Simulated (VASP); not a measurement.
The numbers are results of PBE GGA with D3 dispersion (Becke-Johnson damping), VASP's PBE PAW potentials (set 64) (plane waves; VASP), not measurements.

VASP input:

POSCAR:
```
MoTe2
1.0
  1.7820251400  -3.0865576626   0.0000000000
  1.7820251400   3.0865576626   0.0000000000
  0.0000000000   0.0000000000  13.9538065357
Te Mo
4 2
Direct
  0.3333330000   0.6666670000   0.8828821678
  0.6666670000   0.3333330000   0.3828821678
  0.6666670000   0.3333330000   0.1171178322
  0.3333330000   0.6666670000   0.6171178322
  0.3333330000   0.6666670000   0.2500000000
  0.6666670000   0.3333330000   0.7500000000
```

**INCAR**
```
LWAVE = .FALSE.
LCHARG = .FALSE.
NSW = 30   # most ionic steps
NELM = 100
SIGMA = 0.05   # width (eV)
ENCUT = 520
IVDW = 12
EDIFFG = -0.01   # ionic stop
LREAL = .FALSE.
PREC = Accurate
SYSTEM = MoTe2
IBRION = 2   # conjugate gradients
ISIF = 4   # ions and shape, fixed volume
GGA = PE   # PBE
LASPH = .TRUE.   # aspherical one-centre terms
ALGO = Normal
EDIFF = 1E-7   # SCF stop (eV)
ISMEAR = 0   # Gaussian
LMAXMIX = 4   # l cut-off of mixed one-centre charges
```

File KPOINTS:
```
Automatic mesh
0
Gamma
7 7 2
0 0 0
```

POTCAR, in this order: Te Mo_sv (PBE.64 set). Program: vasp_std.

The run wrote:

### OSZICAR
```
...
DAV:   6    -0.366233805540E+02    0.70456E+00   -0.12396E+01  1118   0.164E+01    0.920E+00
DAV:   7    -0.364053790329E+02    0.21800E+00   -0.11556E+01  1128   0.134E+01    0.637E+00
DAV:   8    -0.359498661509E+02    0.45551E+00   -0.18670E+00  1227   0.614E+00    0.315E+00
DAV:   9    -0.359440025202E+02    0.58636E-02   -0.35376E-01  1284   0.256E+00    0.121E+00
DAV:  10    -0.359373839541E+02    0.66186E-02   -0.52378E-02  1273   0.110E+00    0.377E-01
DAV:  11    -0.359377220306E+02   -0.33808E-03   -0.22918E-03  1168   0.267E-01    0.245E-01
DAV:  12    -0.359376369516E+02    0.85079E-04   -0.21719E-04  1162   0.815E-02    0.160E-01
DAV:  13    -0.359376041104E+02    0.32841E-04   -0.16343E-04  1288   0.618E-02    0.652E-02
DAV:  14    -0.359376049713E+02   -0.86095E-06   -0.42595E-06  1212   0.979E-03    0.512E-02
DAV:  15    -0.359376024291E+02    0.25422E-05   -0.50051E-06  1266   0.116E-02    0.181E-02
DAV:  16    -0.359376017496E+02    0.67952E-06   -0.12218E-06  1202   0.441E-03    0.886E-03
DAV:  17    -0.359376016255E+02    0.12407E-06   -0.37280E-07   990   0.275E-03    0.120E-03
DAV:  18    -0.359376016202E+02    0.53433E-08   -0.33806E-08   706   0.806E-04
   1 F= -.39077473E+02 E0= -.39077473E+02  d E =-.390775E+02
       N       E                     dE             d eps       ncg     rms          rms(c)
DAV:   1    -0.360241540461E+02   -0.86552E-01   -0.31319E+00  1035   0.102E+01    0.143E+00
DAV:   2    -0.360066689742E+02    0.17485E-01   -0.17793E-01  1187   0.189E+00    0.746E-01
DAV:   3    -0.360025637203E+02    0.41053E-02   -0.59656E-02  1230   0.116E+00    0.715E-01
DAV:   4    -0.359989422771E+02    0.36214E-02   -0.11944E-02  1281   0.485E-01    0.281E-01
DAV:   5    -0.359987045878E+02    0.23769E-03   -0.29173E-03  1331   0.236E-01    0.143E-01
DAV:   6    -0.359986892386E+02    0.15349E-04   -0.30306E-04  1235   0.792E-02    0.143E-01
DAV:   7    -0.359986875314E+02    0.17072E-05   -0.82690E-05  1246   0.406E-02    0.601E-02
DAV:   8    -0.359986877118E+02   -0.18033E-06   -0.71554E-06  1238   0.140E-02    0.338E-02
DAV:   9    -0.359986878598E+02   -0.14808E-06   -0.16539E-06  1148   0.530E-03    0.192E-02
DAV:  10    -0.359986879506E+02   -0.90743E-07   -0.53385E-08   685   0.123E-03
   2 F= -.39139581E+02 E0= -.39139581E+02  d E =-.621085E-01
       N       E                     dE             d eps       ncg     rms          rms(c)
DAV:   1    -0.359997399271E+02   -0.10521E-02   -0.46165E-02  1042   0.125E+00    0.174E-01
DAV:   2    -0.359994665424E+02    0.27338E-03   -0.27993E-03  1193   0.235E-01    0.983E-02
DAV:   3    -0.359994036346E+02    0.62908E-04   -0.95278E-04  1252   0.146E-01    0.911E-02
DAV:   4    -0.359993489315E+02    0.54703E-04   -0.18167E-04  1283   0.608E-02    0.360E-02
DAV:   5    -0.359993454913E+02    0.34402E-05   -0.52609E-05  1376   0.312E-02    0.172E-02
DAV:   6    -0.359993453881E+02    0.10322E-06   -0.56142E-06  1198   0.109E-02    0.179E-02
DAV:   7    -0.359993456891E+02   -0.30099E-06   -0.88309E-07  1161   0.417E-03    0.829E-03
DAV:   8    -0.359993458645E+02   -0.17543E-06   -0.94226E-08   629   0.176E-03    0.398E-03
DAV:   9    -0.359993459050E+02   -0.40533E-07   -0.53221E-08   573   0.984E-04
   3 F= -.39140349E+02 E0= -.39140349E+02  d E =-.628760E-01
       N       E                     dE             d eps       ncg     rms          rms(c)
DAV:   1    -0.360592772527E+02   -0.59931E-01   -0.25347E+00   992   0.997E+00    0.197E+00
DAV:   2    -0.360283326633E+02    0.30945E-01   -0.18236E-01  1157   0.209E+00    0.102E+00
DAV:   3    -0.360209370424E+02    0.73956E-02   -0.27832E-02  1203   0.838E-01    0.328E-01
DAV:   4    -0.360185399490E+02    0.23971E-02   -0.13776E-02  1246   0.534E-01    0.429E-01
DAV:   5    -0.360180113892E+02    0.52856E-03   -0.32631E-03  1266   0.244E-01    0.509E-02
DAV:   6    -0.360180198980E+02   -0.85088E-05   -0.22680E-04  1218   0.714E-02    0.473E-02
DAV:   7    -0.360180229357E+02   -0.30377E-05   -0.12679E-05  1162   0.172E-02    0.103E-02
DAV:   8    -0.360180223410E+02    0.59471E-06   -0.50226E-06  1259   0.117E-02    0.286E-03
DAV:   9    -0.360180224089E+02   -0.67941E-07   -0.22319E-07   860   0.249E-03
   4 F= -.39159355E+02 E0= -.39159355E+02  d E =-.190060E-01
       N       E                     dE             d eps       ncg     rms          rms(c)
DAV:   1    -0.361698380809E+02   -0.15182E+00   -0.84249E+00   992   0.181E+01    0.373E+00
DAV:   2    -0.360667592184E+02    0.10308E+00   -0.62403E-01  1157   0.386E+00    0.191E+00
DAV:   3    -0.360412620293E+02    0.25497E-01   -0.98262E-02  1166   0.156E+00    0.605E-01
DAV:   4    -0.360329817430E+02    0.82803E-02   -0.45541E-02  1210   0.968E-01    0.799E-01
DAV:   5    -0.360311761762E+02    0.18056E-02   -0.10308E-02  1258   0.439E-01    0.103E-01
DAV:   6    -0.360312115267E+02   -0.35350E-04   -0.63502E-04  1166   0.120E-01    0.867E-02
DAV:   7    -0.360312242629E+02   -0.12736E-04   -0.36593E-05  1270   0.270E-02    0.222E-02
DAV:   8    -0.360312204551E+02    0.38079E-05   -0.40686E-05  1308   0.319E-02    0.802E-03
DAV:   9    -0.360312205289E+02   -0.73836E-07   -0.24752E-06  1243   0.771E-03    0.824E-03
DAV:  10    -0.360312209838E+02   -0.45493E-06   -0.29181E-07   995   0.251E-03    0.144E-03
DAV:  11    -0.360312210455E+02   -0.61691E-07   -0.46461E-08   657   0.119E-03
   5 F= -.39173430E+02 E0= -.39173430E+02  d E =-.330812E-01
       N       E                     dE             d eps       ncg     rms          rms(c)
DAV:   1    -0.360314666732E+02   -0.24569E-03   -0.16474E-02   992   0.800E-01    0.158E-01
DAV:   2    -0.360312630952E+02    0.20358E-03   -0.11731E-03  1141   0.167E-01    0.794E-02
DAV:   3    -0.360312163578E+02    0.46737E-04   -0.17216E-04  1203   0.665E-02    0.259E-02
DAV:   4    -0.360312012180E+02    0.15140E-04   -0.90572E-05  1218   0.429E-02    0.339E-02
DAV:   5    -0.360311984710E+02    0.27470E-05   -0.22235E-05  1272   0.199E-02    0.376E-03
DAV:   6    -0.360311987648E+02   -0.29375E-06   -0.17426E-06  1137   0.619E-03    0.366E-03
DAV:   7    -0.360311988969E+02   -0.13218E-06   -0.14088E-07   734   0.208E-03    0.102E-03
DAV:   8    -0.360311988767E+02    0.20255E-07   -0.27115E-08   573   0.939E-04
   6 F= -.39173455E+02 E0= -.39173455E+02  d E =-.331067E-01
       N       E                     dE             d eps       ncg     rms          rms(c)
DAV:   1    -0.360315740467E+02   -0.37515E-03   -0.16760E-02  1014   0.806E-01    0.110E-01
DAV:   2    -0.360314076407E+02    0.16641E-03   -0.11884E-03  1196   0.154E-01    0.699E-02
DAV:   3    -0.360313625251E+02    0.45116E-04   -0.37443E-04  1184   0.912E-02    0.536E-02
DAV:   4    -0.360313383560E+02    0.24169E-04   -0.78225E-05  1174   0.417E-02    0.231E-02
DAV:   5    -0.360313362636E+02    0.20924E-05   -0.23145E-05  1267   0.195E-02    0.111E-02
DAV:   6    -0.360313358529E+02    0.41064E-06   -0.27506E-06  1221   0.792E-03    0.960E-03
DAV:   7    -0.360313356292E+02    0.22372E-06   -0.45293E-07  1015   0.271E-03    0.464E-03
DAV:   8    -0.360313355149E+02    0.11433E-06   -0.44762E-08   601   0.125E-03    0.311E-03
DAV:   9    -0.360313354587E+02    0.56132E-07   -0.29374E-08   566   0.792E-04
   7 F= -.39173510E+02 E0= -.39173510E+02  d E =-.550568E-04
       N       E                     dE             d eps       ncg     rms          rms(c)
DAV:   1    -0.360313779289E+02   -0.42414E-04   -0.26947E-03  1021   0.323E-01    0.442E-02
DAV:   2    -0.360313531271E+02    0.24802E-04   -0.19021E-04  1196   0.615E-02    0.285E-02
DAV:   3    -0.360313470034E+02    0.61237E-05   -0.60051E-05  1206   0.365E-02    0.213E-02
DAV:   4    -0.360313440695E+02    0.29339E-05   -0.12639E-05  1167   0.167E-02    0.914E-03
DAV:   5    -0.360313438814E+02    0.18811E-06   -0.36740E-06  1283   0.778E-03    0.438E-03
DAV:   6    -0.360313439423E+02   -0.60935E-07   -0.44123E-07   948   0.316E-03
   8 F= -.39173552E+02 E0= -.39173552E+02  d E =-.965216E-04
```

**OUTCAR**
```
------------------------ aborting loop because EDIFF is reached ----------------------------------------
 Edisp (eV)   -3.14221
  FORCE on cell =-STRESS in cart. coord.  units (eV):
  Direction    XX          YY          ZZ          XY          YZ          ZX
  --------------------------------------------------------------------------------------
  Total      -1.81412    -1.81412    -1.81497     0.00000     0.00000     0.00000
  in kB     -18.93503   -18.93503   -18.94387     0.00000     0.00000     0.00000
  external pressure =      -18.94 kB  Pullay stress =        0.00 kB
  volume of cell :      153.50
      direct lattice vectors                 reciprocal lattice vectors
     1.765763959 -3.058392604 -0.000000000     0.283163555 -0.163484570  0.000000000
     1.765763959  3.058392604  0.000000000     0.283163555  0.163484570  0.000000000
    -0.000000000  0.000000000 14.211994667    -0.000000000 -0.000000000  0.070363100
 POSITION                                       TOTAL-FORCE (eV/Angst)
 -----------------------------------------------------------------------------------
      1.76576      1.01947     12.47206         0.000000     -0.000000      0.000658
      1.76576     -1.01947      5.36606         0.000000      0.000000      0.000658
      1.76576     -1.01947      1.73994         0.000000      0.000000     -0.000658
      1.76576      1.01947      8.84593         0.000000     -0.000000     -0.000658
      1.76576      1.01947      3.55300        -0.000000      0.000000      0.000000
      1.76576     -1.01947     10.65900        -0.000000     -0.000000      0.000000
 -----------------------------------------------------------------------------------
    total drift:                                0.000258      0.001635     -0.000026
  FREE ENERGIE OF THE ION-ELECTRON SYSTEM (eV)
  ---------------------------------------------------
  free  energy   TOTEN  =       -39.1735517484 eV

  energy  without entropy=      -39.1735517484  energy(sigma->0) =      -39.17355175

 reached required accuracy - stopping structural energy minimisation
```
(Selected blocks of OUTCAR.)

File CONTCAR:
```
MoTe2
   1.00000000000000
     1.7657639587273746   -3.0583926038517601   -0.0000000000000000
     1.7657639587273746    3.0583926038517601    0.0000000000000000
    -0.0000000000000000    0.0000000000000000   14.2119946671122630
  Te              Mo
     4     2
Direct
     0.3333330000000032    0.6666669999999968    0.8775726456835148
     0.6666669999999968    0.3333330000000032    0.3775726456835147
     0.6666669999999968    0.3333330000000032    0.1224273543164852
     0.3333330000000032    0.6666669999999968    0.6224273543164852
     0.3333330000000032    0.6666669999999968    0.2500000000000000
     0.6666669999999968    0.3333330000000032    0.7500000000000000
```

**OUTCAR**
```
 val. band max:        7.7786475897   @ k =   0.0000   0.0000   0.0000

 cond. band min:       8.6866121031   @ k =   0.2857   0.1429   0.0000


 Fermi energy:         7.9827787130

 k-point     1 :       0.0000    0.0000    0.0000
  band No.  band energies     occupation
      1     -52.9948      2.00000
      2     -52.9948      2.00000
      3     -27.1522      2.00000
      4     -27.1522      2.00000
      5     -27.0345      2.00000
      6     -27.0344      2.00000
      7     -27.0344      2.00000
      8     -27.0344      2.00000
      9      -5.0922      2.00000
     10      -4.8228      2.00000
     11      -4.2440      2.00000
     12      -3.8227      2.00000
     13       2.0837      2.00000
     14       3.2448      2.00000
     15       4.8231      2.00000
     16       6.0439      2.00000
     17       6.0439      2.00000
     18       6.0567      2.00000
     19       6.0567      2.00000
     20       6.8093      2.00000
     21       6.8094      2.00000
     22       6.8149      2.00000
     23       6.8382      2.00000
     24       6.8383      2.00000
     25       7.3666      2.00000
     26       7.7786      2.00000
     27      10.7130      0.00000
     28      10.7131      0.00000
     29      10.8241      0.00000
     30      10.8242      0.00000
     31      10.9364      0.00000

 k-point     2 :       0.1429    0.0000    0.0000
  band No.  band energies     occupation
      1     -52.9931      2.00000
      2     -52.9931      2.00000
      3     -27.1471      2.00000
      4     -27.1471      2.00000
      5     -27.0579      2.00000
      6     -27.0579      2.00000
      7     -27.0399      2.00000
      8     -27.0399      2.00000
      9      -4.8118      2.00000
     10      -4.5466      2.00000
     11      -4.0372      2.00000
     12      -3.6390      2.00000
     13       2.3923      2.00000
     14       3.5347      2.00000
     15       4.6754      2.00000
     16       5.4273      2.00000
     17       5.4745      2.00000
...
```

Unless said otherwise, spin-orbit coupling is left out, though it shifts the bands of the heavy elements here.

The compound is MoTe2 in the 2H layered structure. This cell is one point of a volume scan, at 1.06 of the reference volume. Symmetry was kept, so distortions that lower it aren't found.
